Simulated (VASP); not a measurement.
# TiRh (F-43m) in VASP: further runs

Runs on TiRh. Level: r2SCAN. Tasks: single point, relaxation of cell and atoms.

Everything below comes from runs of VASP 6.6.1. Logs are shortened: lines on timing, memory, paths and dates and some standing lists are left out, and cuts for length are marked.

**1. The cell of the first run**

It takes space group F-43m (No. 216, cubic). The conventional cell has a = 5.547 Å, b = 5.547 Å, c = 5.547 Å, α = 90.00°, β = 90.00°, γ = 90.00°. Within 3.2 Å of Ti (site symmetry -43m) lie 4 Rh at 2.40 Å. Within 3.2 Å of Rh (site symmetry -43m) lie 4 Ti at 2.40 Å.

**2. Single point, r2SCAN**

Input file POSCAR:

```
TiRh
1.0
    0.0000000000      2.7735737722      2.7735737722
    2.7735737722      0.0000000000      2.7735737722
    2.7735737722      2.7735737722      0.0000000000
Ti Rh
1 1
Direct
    0.0000000000      0.0000000000      0.0000000000
    0.2500000000      0.2500000000      0.2500000000
```

Input file INCAR.step1:

```
PREC     = Accurate       # precision mode
ENCUT    = 550            # plane-wave cutoff, eV
ISMEAR   = 1              # smearing method
SIGMA    = 0.1            # smearing width, eV
LREAL    = False          # projectors in reciprocal space
LASPH    = True           # aspherical terms in the spheres
NELM     = 120            # most SCF steps
NBANDS   = 20             # bands
GGA      = PE             # functional
ALGO     = Normal         # electronic algorithm
EDIFF    = 1E-5           # SCF threshold, eV
LWAVE    = True           # write WAVECAR
LCHARG   = False          # write CHGCAR
GGA_COMPAT= False
```

Input file INCAR.step2:

```
PREC     = Accurate       # precision mode
ENCUT    = 550            # plane-wave cutoff, eV
EDIFF    = 1E-6           # SCF threshold, eV
ISMEAR   = 1              # smearing method
SIGMA    = 0.1            # smearing width, eV
LREAL    = False          # projectors in reciprocal space
LASPH    = True           # aspherical terms in the spheres
NELM     = 120            # most SCF steps
ALGO     = Normal         # electronic algorithm
ISIF     = 2              # what is computed and relaxed
LWAVE    = False          # write WAVECAR
LCHARG   = False          # write CHGCAR
METAGGA  = R2SCAN         # meta-GGA
LMIXTAU  = True         
NBANDS   = 20             # bands
ISTART   = 1            
GGA_COMPAT= False
```

Input file KPOINTS:

```
Automatic mesh
0
Gamma
  7 7 7
```

Potentials or basis: VASP PAW PBE potentials, release 64 (Ti_sv, Rh_pv).

Launch:

```sh
cat potpaw_PBE.64/Ti_sv/POTCAR potpaw_PBE.64/Rh_pv/POTCAR > POTCAR
cp INCAR.step1 INCAR
mpirun -np 1 vasp_std > vasp.out
cp INCAR.step2 INCAR
mpirun -np 1 vasp_std > vasp.out
```

OUTCAR:

```text
PREC = Accurate
   ENCUT = 550
   EDIFF = 1E-6
   ISMEAR = 1
   LREAL = False
   LASPH = True
   NELM = 120
   ISIF = 2
   METAGGA = R2SCAN
   ISTART = 1

 ion  position               nearest neighbor table
   1  0.000  0.000  0.000-   2 2.40   2 2.40   2 2.40   2 2.40
   2  0.250  0.250  0.250-   1 2.40   1 2.40   1 2.40   1 2.40

  LATTYP: Found a face centered cubic cell.
 ALAT       =     5.5471475444

  Lattice vectors:

 A1 = (   0.0000000000,   2.7735737722,   2.7735737722)
 A2 = (   2.7735737722,   0.0000000000,   2.7735737722)
 A3 = (   2.7735737722,   2.7735737722,   0.0000000000)

Analysis of symmetry for initial positions (statically):
=====================================================================
 Subroutine PRICEL returns:
 Original cell was already a primitive cell.

 Routine SETGRP: Setting up the symmetry group for a
 face centered cubic supercell.

 Subroutine GETGRP returns: Found 24 space group operations
 (whereof 24 operations were pure point group operations)
 out of a pool of 48 trial point group operations.

The static configuration has the point symmetry T_d .

Analysis of symmetry for dynamics (positions and initial velocities):
=====================================================================
 Subroutine PRICEL returns:
 Original cell was already a primitive cell.

 Routine SETGRP: Setting up the symmetry group for a
 face centered cubic supercell.

 Subroutine GETGRP returns: Found 24 space group operations
 (whereof 24 operations were pure point group operations)
 out of a pool of 48 trial point group operations.

The dynamic configuration has the point symmetry T_d .

 Subroutine INISYM returns: Found 24 space group operations
 (whereof 24 operations are pure point group operations),
 and found     1 'primitive' translations

----------------------------------------------------------------------------------------

                                     Primitive cell

  volume of cell :      42.6726

  direct lattice vectors                    reciprocal lattice vectors
     0.000000000  2.773573772  2.773573772    -0.180272832  0.180272832  0.180272832
     2.773573772  0.000000000  2.773573772     0.180272832 -0.180272832  0.180272832
     2.773573772  2.773573772  0.000000000     0.180272832  0.180272832 -0.180272832

  length of vectors
     3.922425645  3.922425645  3.922425645     0.312241705  0.312241705  0.312241705

  position of ions in fractional coordinates (direct lattice)
     0.000000000  0.000000000  0.000000000
     0.250000000  0.250000000  0.250000000

  ion indices of the primitive-cell ions
   primitive index   ion index
                 1           1
                 2           2

----------------------------------------------------------------------------------------

 KPOINTS: Automatic mesh

Automatic generation of k-mesh.
 Grid dimensions read from file:
 generate k-points for:    7    7    7

 Generating k-lattice:

  Cartesian coordinates                     Fractional coordinates (reciprocal lattice)
    -0.025753262  0.025753262  0.025753262     0.142857143  0.000000000  0.000000000
     0.025753262 -0.025753262  0.025753262     0.000000000  0.142857143  0.000000000
     0.025753262  0.025753262 -0.025753262     0.000000000  0.000000000  0.142857143

  Length of vectors
     0.044605958  0.044605958  0.044605958

  Shift w.r.t. Gamma in fractional coordinates (k-lattice)
     0.000000000  0.000000000  0.000000000

 Subroutine IBZKPT returns following result:
 ===========================================

 Found     20 irreducible k-points:

 Following reciprocal coordinates:
            Coordinates               Weight
  0.000000  0.000000  0.000000      1.000000
  0.142857  0.000000  0.000000      8.000000
  0.285714  0.000000  0.000000      8.000000
  0.428571  0.000000  0.000000      8.000000
  0.142857  0.142857  0.000000      6.000000
  0.285714  0.142857  0.000000     24.000000
[... 12 lines left out ...]
 -0.428571  0.428571  0.142857     24.000000
 -0.285714  0.428571  0.142857     24.000000
   k-points           NKPTS =     20   k-points in BZ     NKDIM =     20   number of bands    NBANDS=     20
   number of dos      NEDOS =    301   number of ions     NIONS =      2
   total plane-waves  NPLWV =  27000
   dimension x,y,z NGX =    30 NGY =   30 NGZ =   30
   dimension x,y,z NGXF=    60 NGYF=   60 NGZF=   60
   ions per type =               1   1
   NGX,Y,Z   is equivalent  to a cutoff of  12.72, 12.72, 12.72 a.u.
   NGXF,Y,Z  is equivalent  to a cutoff of  25.43, 25.43, 25.43 a.u.
 SYSTEM =  unknown system
   PREC   = accura    normal or accurate (medium, high low for compatibility)
   ISTART =      1    job   : 0-new  1-cont  2-samecut
   ICHARG =      0    charge: 1-file 2-atom 10-const
   ISPIN  =      1    spin polarized calculation?
   LNONCOLLINEAR =      F non collinear calculations
   LSORBIT =      F    spin-orbit coupling
   LASPH  =      T    aspherical Exc in radial PAW
   ENCUT  =  550.0 eV  40.42 Ry    6.36 a.u.   7.50  7.50  7.50*2*pi/ulx,y,z
   NELM   =    120;   NELMIN=  2; NELMDL=  0     # of ELM steps
   EDIFF  = 0.1E-05   stopping-criterion for ELM
   LREAL  =      F    real-space projection
   EDIFFG = 0.1E-04   stopping-criterion for IOM
   NSW    =      0    number of steps for IOM
   IBRION =     -1    ionic relax: 0-MD 1-quasi-New 2-CG
   NFREE  =      0    steps in history (QN), initial steepest desc. (CG)
   ISIF   =      2    stress and relaxation
   ISYM   =      2    0-nonsym 1-usesym 2-fastsym
   POTIM  = 0.5000    time-step for ionic-motion
   TEBEG  =    0.0;   TEEND  =   0.0 temperature during run
   PSTRESS=    0.0 pullay stress
   NELECT =      27.0000    total number of electrons
   NUPDOWN=      -1.0000    fix difference up-down
   EMIN   =  10.00;   EMAX   =-10.00  energy-range for DOS
   EFERMI =   0.00;   METHOD = LEGACY
   ISMEAR =     1;   SIGMA  =   0.10  broadening in eV -4-tet -1-fermi 0-gaus
   EFERMI_NEDOS =   21; number of points for ismear=-14 and -15
   IALGO  =     38    algorithm
   IMIX   =      4    mixing-type and parameters
     AMIX     =   0.40;   BMIX     =  1.00
     AMIX_MAG =   1.60;   BMIX_MAG =  1.00
  volume/ion in A,a.u.               =      21.34       143.98
  Fermi-wavevector in a.u.,A,eV,Ry     =   1.405442  2.655901 26.875155  1.975268
  Thomas-Fermi vector in A             =   2.527903
   LORBIT       =      0    0 simple, 1 ext, 2 COOP (PROOUT), +10 PAW based schemes
   METAGGA = R2SCAN    functional components
   LHFCALC =     F    Hartree Fock is set to
   AEXX    =    0.0000 exact exchange contribution
   IVDW    =     0    specifies the selected vdW correction
   LEPSILON=     F    determine dielectric tensor
   LRPA    =     F    only Hartree local field effects (RPA)
 non-spin polarized calculation
 Methfessel and Paxton  Order N= 1 SIGMA  =   0.10
  energy-cutoff  :      550.00
  volume of cell :       42.67
 maximum number of plane-waves:      1267
 NGX is ok and might be reduce to    30
   NGX = 15   NGY = 15   NGZ = 15

 number of electron      26.9999994 magnetization

 Free energy of the ion-electron system (eV)
  ---------------------------------------------------
  ext. energy  EPLUGINS =         0.00000000
  ---------------------------------------------------
  free energy    TOTEN  =       -36.41034654 eV

  energy without entropy =      -36.40807156  energy(sigma->0) =      -36.40958821

 E-fermi :   6.0386     XC(G=0): -11.2819

 val. band max:        6.0087240999   @ k =  -0.2857   0.1429   0.0000
 cond. band min:       6.0480458614   @ k =   0.4286   0.2857   0.1429
 fundamental gap:      0.0393217615
 Fermi energy:         6.0386220109

 k-point     1 :       0.0000    0.0000    0.0000
  band No.  band energies     occupation
      1     -53.4774      2.00000
      2     -41.4896      2.00000
      3     -41.4896      2.00000
      4     -41.4896      2.00000
      5     -28.6941      2.00000
      6     -28.6941      2.00000
[... 12 lines left out ...]
     19      18.7066      0.00000
     20      18.7737      0.00000

 k-point     2 :       0.1429    0.0000    0.0000
  band No.  band energies     occupation
      1     -53.4784      2.00000
      2     -41.4904      2.00000
      3     -41.4904      2.00000
      4     -41.4885      2.00000
      5     -28.6971      2.00000
      6     -28.6927      2.00000
[... 12 lines left out ...]
     19      15.6910      0.00000
     20      18.0246      0.00000

 k-point     3 :       0.2857    0.0000    0.0000
  band No.  band energies     occupation
      1     -53.4806      2.00000
      2     -41.4923      2.00000
      3     -41.4923      2.00000
      4     -41.4858      2.00000
      5     -28.7038      2.00000
      6     -28.6895      2.00000
[... 12 lines left out ...]
     19      12.4636      0.00000
     20      16.8314      0.00000

 k-point     4 :       0.4286    0.0000    0.0000
  band No.  band energies     occupation
      1     -53.4824      2.00000
      2     -41.4937      2.00000
      3     -41.4937      2.00000
      4     -41.4837      2.00000
      5     -28.7089      2.00000
      6     -28.6870      2.00000
[... 12 lines left out ...]
     19      10.0757      0.00000
     20      16.1029      0.00000

 k-point     5 :       0.1429    0.1429    0.0000
  band No.  band energies     occupation
      1     -53.4787      2.00000
      2     -41.4915      2.00000
      3     -41.4915      2.00000
      4     -41.4865      2.00000
      5     -28.7001      2.00000
      6     -28.6912      2.00000
[... 12 lines left out ...]
     19      16.3557      0.00000
     20      16.3557      0.00000

 k-point     6 :       0.2857    0.1429    0.0000
  band No.  band energies     occupation
      1     -53.4805      2.00000
      2     -41.4938      2.00000
      3     -41.4935      2.00000
      4     -41.4830      2.00000
      5     -28.7059      2.00000
      6     -28.6889      2.00000
[... 12 lines left out ...]
     19      13.4466      0.00000
     20      15.1277      0.00000

 k-point     7 :       0.4286    0.1429    0.0000
  band No.  band energies     occupation
      1     -53.4825      2.00000
      2     -41.4969      2.00000
      3     -41.4949      2.00000
      4     -41.4794      2.00000
      5     -28.7101      2.00000
      6     -28.6873      2.00000
[... 12 lines left out ...]
     19      10.6561      0.00000
     20      14.6120      0.00000
[... 185 lines left out ...]
 k-point    16 :      -0.4286    0.4286    0.0000
  band No.  band energies     occupation
      1     -53.4844      2.00000
      2     -41.5010      2.00000
      3     -41.4989      2.00000
      4     -41.4721      2.00000
      5     -28.7227      2.00000
      6     -28.6807      2.00000
[... 12 lines left out ...]
     19       9.9995      0.00000
     20      10.3258      0.00000

 k-point    17 :       0.4286    0.2857    0.1429
  band No.  band energies     occupation
      1     -53.4822      2.00000
      2     -41.4981      2.00000
      3     -41.4948      2.00000
      4     -41.4782      2.00000
      5     -28.7110      2.00000
      6     -28.6868      2.00000
[... 12 lines left out ...]
     19      12.4260      0.00000
     20      12.6424      0.00000

 k-point    18 :      -0.4286    0.2857    0.1429
  band No.  band energies     occupation
      1     -53.4835      2.00000
      2     -41.5011      2.00000
      3     -41.4963      2.00000
      4     -41.4743      2.00000
      5     -28.7130      2.00000
      6     -28.6872      2.00000
[... 12 lines left out ...]
     19      10.0450      0.00000
     20      12.3261      0.00000

 k-point    19 :      -0.4286    0.4286    0.1429
  band No.  band energies     occupation
      1     -53.4841      2.00000
      2     -41.5010      2.00000
      3     -41.4988      2.00000
      4     -41.4722      2.00000
      5     -28.7192      2.00000
      6     -28.6841      2.00000
[... 12 lines left out ...]
     19      10.6524      0.00000
     20      10.8721      0.00000

 k-point    20 :      -0.2857    0.4286    0.1429
  band No.  band energies     occupation
      1     -53.4843      2.00000
      2     -41.5025      2.00000
      3     -41.4985      2.00000
      4     -41.4710      2.00000
      5     -28.7162      2.00000
      6     -28.6870      2.00000
[... 12 lines left out ...]
     19       9.7881      0.00000
     20      10.3767      0.00000

------------------------ aborting loop because EDIFF is reached ----------------------------------------

  FORCE on cell =-STRESS in cart. coord.  units (eV):
  Direction    XX          YY          ZZ          XY          YZ          ZX
  --------------------------------------------------------------------------------------
  -------------------------------------------------------------------------------------
  Total        0.1527422      0.1527422      0.1527422      0.0000000     -0.0000000      0.0000000
  in kB        5.7348274      5.7348274      5.7348274      0.0000000     -0.0000000      0.0000000
  external PRESSURE =       5.7348274 kB  Pullay stress =       0.0000000 kB

 VOLUME and BASIS-vectors are now :
 -----------------------------------------------------------------------------
  energy-cutoff  :      550.00
  volume of cell :       42.67
      direct lattice vectors                 reciprocal lattice vectors
     0.000000000  2.773573772  2.773573772    -0.180272832  0.180272832  0.180272832
     2.773573772  0.000000000  2.773573772     0.180272832 -0.180272832  0.180272832
     2.773573772  2.773573772  0.000000000     0.180272832  0.180272832 -0.180272832

 POSITION                                       TOTAL-FORCE (eV/Angst)
 -----------------------------------------------------------------------------------
      0.00000      0.00000      0.00000        -0.000000      0.000000     -0.000000
      1.38679      1.38679      1.38679         0.000000     -0.000000      0.000000
 -----------------------------------------------------------------------------------
    total drift:                                0.000000      0.000000      0.000000

  FREE ENERGIE OF THE ION-ELECTRON SYSTEM (eV)
  ---------------------------------------------------
  free  energy   TOTEN  =       -36.4103465378 eV

  energy  without entropy=      -36.4080715638  energy(sigma->0) =      -36.40958821
```

Wall time 41 s (1 thread of Intel Xeon 6975P-C (Granite Rapids), shared host); peak memory 0.18 GiB.

Results:

```yaml
Free_energy: -36.4103 eV
Pressure: 0.6 GPa
Band_gap_on_the_k_mesh: zero (an odd number of electrons rules out a gap without spin polarisation)
```

Levels at points of the mesh, in eV from the Fermi level:
| k point | band 9 | band 10 | band 11 | band 12 | band 13 | band 14 | band 15 | band 16 | band 17 | band 18 |
| --- | --- | --- | --- | --- | --- | --- | --- | --- | --- | --- |
| (0.00, 0.00, 0.00) | -2.94 | -2.94 | -2.71 | -2.71 | -2.71 | 0.88 | 0.88 | 0.88 | 2.91 | 2.91 |

Caveat: the PAW data sets were made with another functional, which shifts forces and pressure a little.

**3. Relaxation of cell and atoms, r2SCAN**

This run uses another cell than the first one, of 18.30 Å³/atom.

Input file POSCAR:

```
TiRh
1.0
    0.0000000000      2.6350000000      2.6350000000
    2.6350000000      0.0000000000      2.6350000000
    2.6350000000      2.6350000000      0.0000000000
Ti Rh
1 1
Direct
    0.0000000000      0.0000000000      0.0000000000
    0.2500000000      0.2500000000      0.2500000000
```

Input file INCAR.step1:

```
SYSTEM = TiRh
  PREC = Accurate
  ENCUT = 550
  ISMEAR = 1
  SIGMA = 0.1
  LREAL = .FALSE.
  LASPH = .TRUE.
  NELM = 120
  GGA = PE
  ALGO = Normal
  EDIFF = 1E-5
  LWAVE = .TRUE.
  LCHARG = .FALSE.
  GGA_COMPAT = .FALSE.
  IBRION = 2
  ISIF = 3
  EDIFFG = -0.005
  NELMIN = 4
  NSW = 100
```

Input file INCAR.step2:

```
SYSTEM = TiRh
  PREC = Accurate
  ENCUT = 550
  EDIFF = 1E-7
  ISMEAR = 1
  SIGMA = 0.1
  LREAL = .FALSE.
  LASPH = .TRUE.
  NELM = 120
  ALGO = Normal
  ISIF = 3
  LWAVE = .FALSE.
  LCHARG = .FALSE.
  METAGGA = R2SCAN
  LMIXTAU = .TRUE.
  IBRION = 2
  NSW = 60
  EDIFFG = -0.02
  ISTART = 1
  GGA_COMPAT = .FALSE.
  NELMIN = 4
```

Input file KPOINTS:

```
regular mesh
0
G
  7 7 7
  0 0 0
```

Potentials or basis: VASP PAW PBE potentials, release 64 (Ti_sv, Rh_pv).

Launch:

```sh
cat potpaw_PBE.64/Ti_sv/POTCAR potpaw_PBE.64/Rh_pv/POTCAR > POTCAR
cp INCAR.step1 INCAR
mpirun -np 1 vasp_std > vasp.out
cp INCAR.step2 INCAR
mpirun -np 1 vasp_std > vasp.out
```

It took 4.5 min on 1 thread of Intel Xeon 6975P-C (Granite Rapids), shared host; peak memory 0.19 GiB.

It converged, with:

- Free energy: -36.4073 eV
- Relaxed volume: 21.47 Å³/atom
- Relaxed cell: a = 3.930 Å, b = 3.930 Å, c = 3.930 Å, α = 60.00°, β = 60.00°, γ = 60.00°
- Space group after relaxing (to 0.1 Å): F-43m (No. 216)
- Energy gained by relaxing: 195.5 meV/atom
- Ionic steps: 4
- Pressure after relaxing: -0.1 GPa
- Band gap on the k mesh: zero (an odd number of electrons rules out a gap without spin polarisation)

Step by step:
```
step  energy change (eV)  largest force (eV/Å)  pressure (GPa)  volume (Å³)
   1              0.0000                0.0000           22.81        36.59
   2              0.0739                0.0000          -13.55        52.19
   3             -0.3906                0.0000           -0.62        43.15
   4             -0.3911                0.0000           -0.14        42.94
```

Final structure:
```
Ti Rh
1.0
     0.00000    2.77928    2.77928
     2.77928    0.00000    2.77928
     2.77928    2.77928    0.00000
Ti Rh
1 1
Direct
  0.00000 0.00000 0.00000
  0.25000 0.25000 0.25000
```

Levels at points of the mesh, in eV from the Fermi level:
| k point | band 10 | band 11 | band 12 | band 13 | band 14 | band 15 | band 16 | band 17 |
| --- | --- | --- | --- | --- | --- | --- | --- | --- |
| (0.00, 0.00, 0.00) | -2.91 | -2.70 | -2.70 | -2.70 | 0.87 | 0.87 | 0.87 | 2.89 |

Caveat: the volume moved by over 15 % at a fixed basis, so the end points are rough; the PAW data sets were made with another functional, which shifts forces and pressure a little.

(Continued in part 2 of 2.)

The gap in the log of VASP goes by the Fermi energy; the results here count the filled bands.